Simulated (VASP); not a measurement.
# CdIn (Cmcm) in VASP: notebook

CdIn is run at these levels: PBE; tasks: single point, relaxation of cell and atoms.

All numbers are computed with VASP 6.6.1; they aren't measurements. Logs are shortened: lines on timing, memory, paths and dates and some standing lists are left out, and cuts for length are marked.

## 1. The cell of the first run

It takes space group Cmcm (No. 63, orthorhombic). Conventional cell: a = 3.649 Å, b = 11.932 Å, c = 4.779 Å, α = 90.00°, β = 90.00°, γ = 90.00°. Within 4.0 Å of Cd (site symmetry m2m) lie 4 Cd at 3.03 to 3.65 Å and 7 In at 3.11 to 3.39 Å. In (site symmetry m2m) has 7 Cd at 3.11 to 3.39 Å and 6 In at 3.65 to 3.67 Å within 4.1 Å.

## 2. Single point, PBE

The input, INCAR:

```
PREC = Accurate
ENCUT = 520
EDIFF = 1E-6
ISMEAR = 0
SIGMA = 0.1
LREAL = F
LASPH = T
NELM = 100
ALGO = Normal
ISIF = 2
LWAVE = F
LCHARG = F
GGA = PE
NBANDS = 33
```

The input, KPOINTS:

```
Automatic mesh
0
Gamma
  12 12 10
```

The input, POSCAR:

```
CdIn
1.0
    1.8244642604     -5.9661639619      0.0000000000
    1.8244642604      5.9661639619      0.0000000000
    0.0000000000      0.0000000000      4.7788221707
Cd In
2 2
Direct
    0.9221374773      0.0778625227      0.2500000000
    0.0778625227      0.9221374773      0.7500000000
    0.6616531289      0.3383468711      0.2500000000
    0.3383468711      0.6616531289      0.7500000000
```

Potentials or basis: VASP PAW PBE potentials, release 64 (Cd, In_d).

Started as:

```console
> cat potpaw_PBE.64/Cd/POTCAR potpaw_PBE.64/In_d/POTCAR > POTCAR
> mpirun -np 1 vasp_std > vasp.out
```

OUTCAR:

```text
PREC = Accurate
   ENCUT = 520
   EDIFF = 1E-6
   ISMEAR = 0
   LREAL = F
   LASPH = T
   NELM = 100
   ISIF = 2
   GGA = PE

 ion  position               nearest neighbor table
   1  0.922  0.078  0.250-   2 3.03   2 3.03   3 3.11   4 3.17   4 3.17   4 3.17   4 3.17   3 3.39
                             3 3.39
   2  0.078  0.922  0.750-   1 3.03   1 3.03   4 3.11   3 3.17   3 3.17   3 3.17   3 3.17   4 3.39
                             4 3.39
   3  0.662  0.338  0.250-   1 3.11   2 3.17   2 3.17   2 3.17   2 3.17   1 3.39   1 3.39   4 3.67
                             4 3.67   4 3.67   4 3.67
   4  0.338  0.662  0.750-   2 3.11   1 3.17   1 3.17   1 3.17   1 3.17   2 3.39   2 3.39   3 3.67
                             3 3.67   3 3.67   3 3.67

  LATTYP: Found a base centered orthorhombic cell.
 ALAT       =     3.6489285208
 B/A-ratio  =     3.2700908927
 C/A-ratio  =     1.3096508039

  Lattice vectors:

 A1 = (   1.8244642604,  -5.9661639619,   0.0000000000)
 A2 = (   1.8244642604,   5.9661639619,   0.0000000000)
 A3 = (   0.0000000000,   0.0000000000,   4.7788221707)

Analysis of symmetry for initial positions (statically):
=====================================================================
 Subroutine PRICEL returns:
 Original cell was already a primitive cell.

 Routine SETGRP: Setting up the symmetry group for a
 base centered orthorhombic supercell.

 Subroutine GETGRP returns: Found  8 space group operations
 (whereof  4 operations were pure point group operations)
 out of a pool of  8 trial point group operations.

The static configuration has the point symmetry C_2h.
 The point group associated with its full space group is D_2h.

Analysis of symmetry for dynamics (positions and initial velocities):
=====================================================================
 Subroutine PRICEL returns:
 Original cell was already a primitive cell.

 Routine SETGRP: Setting up the symmetry group for a
 base centered orthorhombic supercell.

 Subroutine GETGRP returns: Found  8 space group operations
 (whereof  4 operations were pure point group operations)
 out of a pool of  8 trial point group operations.

The dynamic configuration has the point symmetry C_2h.
 The point group associated with its full space group is D_2h.

 Subroutine INISYM returns: Found  8 space group operations
 (whereof  4 operations are pure point group operations),
 and found     1 'primitive' translations
[... 83 lines left out ...]
   total plane-waves  NPLWV =  82944
   dimension x,y,z NGX =    48 NGY =   48 NGZ =   36
   dimension x,y,z NGXF=    96 NGYF=   96 NGZF=   72
   ions per type =               2   2
   NGX,Y,Z   is equivalent  to a cutoff of  12.79, 12.79, 12.52 a.u.
   NGXF,Y,Z  is equivalent  to a cutoff of  25.58, 25.58, 25.05 a.u.
 SYSTEM =  unknown system
   PREC   = accura    normal or accurate (medium, high low for compatibility)
   ISTART =      0    job   : 0-new  1-cont  2-samecut
   ICHARG =      2    charge: 1-file 2-atom 10-const
   ISPIN  =      1    spin polarized calculation?
   LNONCOLLINEAR =      F non collinear calculations
   LSORBIT =      F    spin-orbit coupling
   LASPH  =      T    aspherical Exc in radial PAW
   ENCUT  =  520.0 eV  38.22 Ry    6.18 a.u.  11.60 11.60  8.89*2*pi/ulx,y,z
   NELM   =    100;   NELMIN=  2; NELMDL= -5     # of ELM steps
   EDIFF  = 0.1E-05   stopping-criterion for ELM
   LREAL  =      F    real-space projection
[... 7 lines left out ...]
   TEBEG  =    0.0;   TEEND  =   0.0 temperature during run
   PSTRESS=    0.0 pullay stress
   NELECT =      50.0000    total number of electrons
   NUPDOWN=      -1.0000    fix difference up-down
   EMIN   =  10.00;   EMAX   =-10.00  energy-range for DOS
   EFERMI =   0.00;   METHOD = LEGACY
   ISMEAR =     0;   SIGMA  =   0.10  broadening in eV -4-tet -1-fermi 0-gaus
   EFERMI_NEDOS =   21; number of points for ismear=-14 and -15
   IALGO  =     38    algorithm
   IMIX   =      4    mixing-type and parameters
     AMIX     =   0.40;   BMIX     =  1.00
     AMIX_MAG =   1.60;   BMIX_MAG =  1.00
  volume/ion in A,a.u.               =      26.01       175.52
  Fermi-wavevector in a.u.,A,eV,Ry     =   1.282343  2.423278 22.373485  1.644405
  Thomas-Fermi vector in A             =   2.414660
   LORBIT       =      0    0 simple, 1 ext, 2 COOP (PROOUT), +10 PAW based schemes
   GGA     = PE    functional components
   LHFCALC =     F    Hartree Fock is set to
   AEXX    =    0.0000 exact exchange contribution
   IVDW    =     0    specifies the selected vdW correction
   LEPSILON=     F    determine dielectric tensor
   LRPA    =     F    only Hartree local field effects (RPA)
 non-spin polarized calculation
 Gauss-broadening in eV      SIGMA  =   0.10
  energy-cutoff  :      520.00
  volume of cell :      104.04
 maximum number of plane-waves:      2822
   NGX = 23   NGY = 23   NGZ = 17

 number of electron      50.0000026 magnetization

 Free energy of the ion-electron system (eV)
  ---------------------------------------------------
  ext. energy  EPLUGINS =         0.00000000
  ---------------------------------------------------
  free energy    TOTEN  =        -6.49797926 eV

  energy without entropy =       -6.49051028  energy(sigma->0) =       -6.49424477

 E-fermi :   4.6697     XC(G=0): -10.1682

 val. band max:        4.6676608720   @ k =   0.3333   0.3333   0.1000
 cond. band min:       4.6776857550   @ k =  -0.4167   0.1667   0.0000
 fundamental gap:      0.0100248830
 Fermi energy:         4.6697030118

 k-point     1 :       0.0000    0.0000    0.0000
  band No.  band energies     occupation
      1      -9.9536      2.00000
      2      -9.9154      2.00000
      3      -9.9099      2.00000
      4      -9.9014      2.00000
      5      -9.8731      2.00000
      6      -9.8456      2.00000
[... 853 lines left out ...]
     32      10.5482      0.00000
     33      11.0094      0.00000

 [... further k-points ...]
[... 5 lines left out ...]
  --------------------------------------------------------------------------------------
  -------------------------------------------------------------------------------------
  Total        0.0183810      0.0422354      0.0732101      0.0000000     -0.0000000      0.0000000
  in kB        0.2830723      0.6504381      1.1274573      0.0000000     -0.0000000      0.0000000
  external PRESSURE =       0.6869892 kB  Pullay stress =       0.0000000 kB

 VOLUME and BASIS-vectors are now :
 -----------------------------------------------------------------------------
  energy-cutoff  :      520.00
  volume of cell :      104.04
      direct lattice vectors                 reciprocal lattice vectors
     1.824464260 -5.966163962  0.000000000     0.274053053 -0.083805944  0.000000000
     1.824464260  5.966163962  0.000000000     0.274053053  0.083805944  0.000000000
     0.000000000  0.000000000  4.778822171     0.000000000  0.000000000  0.209256583

 POSITION                                       TOTAL-FORCE (eV/Angst)
 -----------------------------------------------------------------------------------
      1.82446     -5.03708      1.19471         0.000000      0.006278     -0.000000
      1.82446      5.03708      3.58412         0.000000     -0.006278      0.000000
      1.82446     -1.92890      1.19471         0.000000     -0.002481      0.000000
      1.82446      1.92890      3.58412         0.000000      0.002481      0.000000
 -----------------------------------------------------------------------------------
    total drift:                                0.000000     -0.000000      0.000000

  FREE ENERGIE OF THE ION-ELECTRON SYSTEM (eV)
  ---------------------------------------------------
  free  energy   TOTEN  =        -6.4979792617 eV

  energy  without entropy=       -6.4905102818  energy(sigma->0) =       -6.49424477
```

stdout:

```text
POSCAR found type information on POSCAR CdIn
 POSCAR found :  2 types and       4 ions
 scaLAPACK will be used
 LDA part: xc-table for (Slater+PW92), standard interpolation
 POSCAR, INCAR and KPOINTS ok, starting setup
 FFT: planning ... GRIDC
 FFT: planning ... GRID_SOFT
 FFT: planning ... GRID
 WAVECAR not read
 entering main loop
```

Wall time 11 min (1 thread of AMD EPYC 9R45 (Zen 5), shared host); peak memory 0.8 GiB.

What came out:

```
Free energy            : -6.4980 eV
Pressure               : 0.1 GPa
Largest force          : 0.006 eV/Å
Band gap on the k mesh : zero (bands 25 and 26 overlap by 5.54 eV)
```

Forces in eV/Å, atoms in the order of the input:
```
Cd   0.000  0.006  0.000
Cd   0.000 -0.006  0.000
In   0.000 -0.002  0.000
In   0.000  0.002  0.000
```

Levels at points of the mesh, in eV from the Fermi level:
```tsv
k point	band 22	band 23	band 24	band 25	band 26	band 27	band 28	band 29
(0.00, 0.00, 0.00)	-4.33	-3.44	-1.59	-0.80	2.54	2.98	3.05	3.95
(0.50, 0.00, 0.00)	-5.10	-3.23	-2.59	1.25	1.74	2.06	2.53	2.57
(0.50, 0.50, 0.00)	-7.35	-0.83	-0.20	-0.15	0.50	2.21	2.40	2.67
(0.00, 0.00, 0.50)	-6.89	-2.43	-2.43	-1.47	-1.47	5.56	5.56	6.70
(0.50, 0.00, 0.50)	-3.78	-3.06	-3.06	-1.01	-1.01	-0.52	-0.52	3.34
(0.50, 0.50, 0.50)	-6.16	-5.08	-5.08	3.43	3.43	4.04	4.04	4.82
```

Caveat: spin-orbit coupling is left out, which moves the levels of the heavy elements.

## 3. Single point, PBE

This run uses another cell than the first one, of 26.31 Å³/atom.

The input, INCAR:

```
SYSTEM = CdIn
PREC = Accurate ; ENCUT = 520
EDIFF = 1E-6 ; ISMEAR = 0
SIGMA = 0.1 ; LREAL = .FALSE.
LASPH = .TRUE. ; NELM = 100
ALGO = Normal ; ISIF = 2
LWAVE = .FALSE. ; LCHARG = .FALSE.
GGA = PE ; NBANDS = 33
```

The input, KPOINTS:

```
Automatic mesh
0
G
  4 4 4
  0 0 0
```

The input, POSCAR:

```
CdIn
1.0
    2.0967545040     -5.7327372182      0.0000000000
    2.0967545040      5.7327372182      0.0000000000
    0.0000000000      0.0000000000      4.3775928058
Cd In
2 2
Direct
    0.9136985664      0.0863014336      0.2500000000
    0.0863014336      0.9136985664      0.7500000000
    0.6509039367      0.3490960633      0.2500000000
    0.3490960633      0.6509039367      0.7500000000
```

Potentials or basis: VASP PAW PBE potentials, release 64 (Cd, In_d).

Started as:

```console
> cat potpaw_PBE.64/Cd/POTCAR potpaw_PBE.64/In_d/POTCAR > POTCAR
> mpirun -np 1 vasp_std > vasp.out
```

It took 56 s on 1 thread of AMD EPYC 9R45 (Zen 5), shared host; peak memory 0.27 GiB.

Results (log left out):

| Property | Result |
| --- | --- |
| Free energy | -6.4688 eV |
| Pressure | 0.2 GPa |
| Largest force | 0.024 eV/Å |
| Band gap on the k mesh | zero (bands 25 and 26 overlap by 4.88 eV) |

Forces in eV/Å, atoms in the order of the input:
```
Cd   0.000  0.017  0.000
Cd   0.000 -0.017  0.000
In   0.000 -0.024  0.000
In   0.000  0.024  0.000
```

Stress tensor (GPa, compression positive):
```
0.29 0.00 0.00
0.00 0.24 0.00
0.00 0.00 0.07
```

Levels at points of the mesh, in eV from the Fermi level:
```
           k point  band 22  band 23  band 24  band 25  band 26  band 27  band 28  band 29
(0.00, 0.00, 0.00)    -3.58    -2.75    -0.19     0.39     1.81     2.01     2.85     3.91
(0.50, 0.00, 0.00)    -5.51    -3.53    -2.69     1.54     2.41     2.83     3.13     3.87
(0.50, 0.50, 0.00)    -7.02     0.04     0.43     1.17     1.41     2.10     3.37     3.64
(0.00, 0.00, 0.50)    -6.21    -1.53    -1.53    -0.42    -0.42     4.01     4.01     4.88
(0.50, 0.00, 0.50)    -3.85    -3.01    -3.01    -0.94    -0.94    -0.27    -0.27     3.86
(0.50, 0.50, 0.50)    -5.40    -4.35    -4.35     3.07     3.07     3.71     3.71     4.91
```

Caveat: the k points lie up to 0.40 Å⁻¹ apart, too coarse for converged energies and pressures of a metal; spin-orbit coupling is left out, which moves the levels of the heavy elements.

(Continued in part 2 of 2.)
